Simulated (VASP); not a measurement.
Here is a VASP 6.6.1 calculation.

Contents of INCAR:

```
SYSTEM = TiSeS
PREC = Accurate ; ENCUT = 520
EDIFF = 1E-7 ; ISMEAR = 0
SIGMA = 0.1 ; LREAL = .FALSE.
LASPH = .TRUE. ; NELM = 100
ALGO = Normal ; ISIF = 2
LWAVE = .FALSE. ; LCHARG = .TRUE.
LDIPOL = .TRUE. ; IDIPOL = 3
DIPOL = 0.5 0.5 0.500 ; GGA = PE
IVDW = 12 ; LELF = .TRUE.
LVHAR = .TRUE. ; LVACPOTAV = .TRUE.
NBANDS = 19
```

Contents of KPOINTS:

```
Automatic mesh
0
G
  6 6 1
  0 0 0
```

File POSCAR:

```
TiSeS
1.0
    3.6941136000      0.0000000000      0.0000000000
   -1.8470568000      3.1991962221      0.0000000000
    0.0000000000      0.0000000000     32.0000000000
Ti S Se
1 1 1
Direct
    0.0000000000      0.0000000000      0.5000000000
    0.3333333333      0.6666666667      0.5489563017
    0.6666666667      0.3333333333      0.4510436983
```

Potentials or basis: VASP PAW PBE potentials, release 64 (Ti_sv, S, Se).

The run is started by

```sh
$ cat potpaw_PBE.64/Ti_sv/POTCAR potpaw_PBE.64/S/POTCAR potpaw_PBE.64/Se/POTCAR > POTCAR
$ mpirun -np 1 vasp_std > vasp.out
```

Task: Predict the band gap on the k mesh.

Result: None (metal or under the smearing width).

Task: Predict the work function of the upper face.

Result: 6.13 eV.

Forces in eV/Å, atoms in the order of the input:
```
Ti   0.000  0.000  1.316
S    0.000  0.000 -2.158
Se   0.000  0.000  0.842
```

The PBE+D3(BJ) single point behind this (3 atoms in its input) took 1.9 min of wall time on one MPI rank of Intel Xeon Platinum 8259CL (Skylake/Cascade Lake). The host was shared, so the time is rough.
